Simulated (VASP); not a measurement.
These are PBE GGA, VASP's PBE PAW potentials (set 64) (plane waves; VASP) values and carry that method's errors.

VASP ran on this input.

INCAR:
```
ALGO=Normal
EDIFF=1E-6
ENCUT=400
GGA=PE
ISIF=2
ISMEAR=1
LASPH=.TRUE.
LCHARG=.FALSE.
LMAXMIX=6
LREAL=.FALSE.
LWAVE=.FALSE.
NELM=100
PREC=Accurate
SIGMA=0.1
SYSTEM=In2Au
```

**POSCAR**
```
In2Au
1
    0.0000000000     3.2879900000     3.2879900000
    3.2879900000     0.0000000000     3.2879900000
    3.2879900000     3.2879900000     0.0000000000
In Au
2 1
Direct
  0.7500000000   0.7500000000   0.7500000000
  0.2500000000   0.2500000000   0.2500000000
  0.0000000000   0.0000000000   0.0000000000
```

File KPOINTS:
```
Automatic mesh
0
Gamma
10 10 10
0 0 0
```

POTCAR, in this order: In_d Au (PBE.64 set). Program: vasp_std.

What VASP printed:

**OUTCAR**
```
 ion  position               nearest neighbor table
   1  0.750  0.750  0.750-   3 2.85   3 2.85   3 2.85   3 2.85   2 3.29   2 3.29   2 3.29   2 3.29
                             2 3.29   2 3.29
   2  0.250  0.250  0.250-   3 2.85   3 2.85   3 2.85   3 2.85   1 3.29   1 3.29   1 3.29   1 3.29
                             1 3.29   1 3.29
   3  0.000  0.000  0.000-   1 2.85   1 2.85   1 2.85   1 2.85   2 2.85   2 2.85   2 2.85   2 2.85
  LATTYP: Found a face centered cubic cell.
 ALAT       =     6.5759800000
 Subroutine PRICEL returns:
 Original cell was already a primitive cell.
 Subroutine GETGRP returns: Found 48 space group operations
The static configuration has the point symmetry O_h .
The dynamic configuration has the point symmetry O_h .
 Subroutine INISYM returns: Found 48 space group operations
 Subroutine IBZKPT returns following result:
 Found     47 irreducible k-points:

 Following reciprocal coordinates:
            Coordinates               Weight
  0.000000  0.000000  0.000000      1.000000
  0.100000  0.000000  0.000000      8.000000
  0.200000  0.000000  0.000000      8.000000
  0.300000  0.000000  0.000000      8.000000
  0.400000  0.000000  0.000000      8.000000
  0.500000  0.000000  0.000000      4.000000
  0.100000  0.100000  0.000000      6.000000
  0.200000  0.100000  0.000000     24.000000
  0.300000  0.100000  0.000000     24.000000
  0.400000  0.100000  0.000000     24.000000
  0.500000  0.100000  0.000000     24.000000
 -0.400000  0.100000  0.000000     24.000000
 -0.300000  0.100000  0.000000     24.000000
 -0.200000  0.100000  0.000000     24.000000
 -0.100000  0.100000  0.000000     12.000000
  0.200000  0.200000  0.000000      6.000000
  0.300000  0.200000  0.000000     24.000000
  0.400000  0.200000  0.000000     24.000000
  0.500000  0.200000  0.000000     24.000000
 -0.400000  0.200000  0.000000     24.000000
 -0.300000  0.200000  0.000000     24.000000
...
```

File OSZICAR:
```
       N       E                     dE             d eps       ncg     rms          rms(c)
DAV:   1     0.309205379107E+03    0.30921E+03   -0.15706E+04  2074   0.184E+03
DAV:   2     0.161495808632E+02   -0.29306E+03   -0.28675E+03  2182   0.443E+02
DAV:   3    -0.895946800441E+01   -0.25109E+02   -0.24745E+02  2504   0.153E+02
DAV:   4    -0.961394786734E+01   -0.65448E+00   -0.65377E+00  2444   0.267E+01
DAV:   5    -0.964603331152E+01   -0.32085E-01   -0.32084E-01  3212   0.487E+00    0.770E+00
DAV:   6    -0.908286538080E+01    0.56317E+00   -0.29955E+00  2230   0.137E+01    0.446E+00
DAV:   7    -0.904618306187E+01    0.36682E-01   -0.16479E-01  2556   0.466E+00    0.254E+00
DAV:   8    -0.903409906658E+01    0.12084E-01   -0.46892E-02  2652   0.270E+00    0.257E-01
DAV:   9    -0.903292989408E+01    0.11692E-02   -0.78049E-03  2858   0.130E+00    0.224E-01
DAV:  10    -0.903310658277E+01   -0.17669E-03   -0.75746E-04  2570   0.297E-01    0.590E-02
DAV:  11    -0.903315664179E+01   -0.50059E-04   -0.44531E-05  2764   0.470E-02    0.176E-02
DAV:  12    -0.903317095920E+01   -0.14317E-04   -0.18701E-05  1924   0.296E-02    0.648E-03
DAV:  13    -0.903317235177E+01   -0.13926E-05   -0.39249E-06  2076   0.166E-02    0.311E-03
DAV:  14    -0.903317229678E+01    0.54989E-07   -0.36473E-07  1604   0.588E-03
   1 F= -.90331723E+01 E0= -.90327225E+01  d E =-.134938E-02
```

### OUTCAR
```
------------------------ aborting loop because EDIFF is reached ----------------------------------------
  FORCE on cell =-STRESS in cart. coord.  units (eV):
  Direction    XX          YY          ZZ          XY          YZ          ZX
  --------------------------------------------------------------------------------------
  Total        1.3084433      1.3084433      1.3084433      0.0000000      0.0000000      0.0000000
  in kB       29.4879125     29.4879125     29.4879125      0.0000000      0.0000000      0.0000000
  external PRESSURE =      29.4879125 kB  Pullay stress =       0.0000000 kB
  volume of cell :       71.09
      direct lattice vectors                 reciprocal lattice vectors
     0.000000000  3.287990000  3.287990000    -0.152068589  0.152068589  0.152068589
     3.287990000  0.000000000  3.287990000     0.152068589 -0.152068589  0.152068589
     3.287990000  3.287990000  0.000000000     0.152068589  0.152068589 -0.152068589
 POSITION                                       TOTAL-FORCE (eV/Angst)
 -----------------------------------------------------------------------------------
      4.93199      4.93199      4.93199        -0.000000     -0.000000     -0.000000
      1.64400      1.64400      1.64400         0.000000      0.000000      0.000000
      0.00000      0.00000      0.00000        -0.000000      0.000000     -0.000000
 -----------------------------------------------------------------------------------
    total drift:                                0.000000     -0.000000      0.000000
  FREE ENERGIE OF THE ION-ELECTRON SYSTEM (eV)
  ---------------------------------------------------
  free  energy   TOTEN  =        -9.0331722968 eV

  energy  without entropy=       -9.0318229188  energy(sigma->0) =       -9.03272250
```
(Selected blocks of OUTCAR.)

The structure comes from a computed database's In2Au entry (Fm-3m); how it stands against other phases isn't given here. The cell was not relaxed at this level. The run is one of a series of settings (KPOINTS 10×10×10 Γ-centred mesh against the base run), some of them coarse on purpose. The electron count is odd and the run is not spin-polarised, which forces a metal.
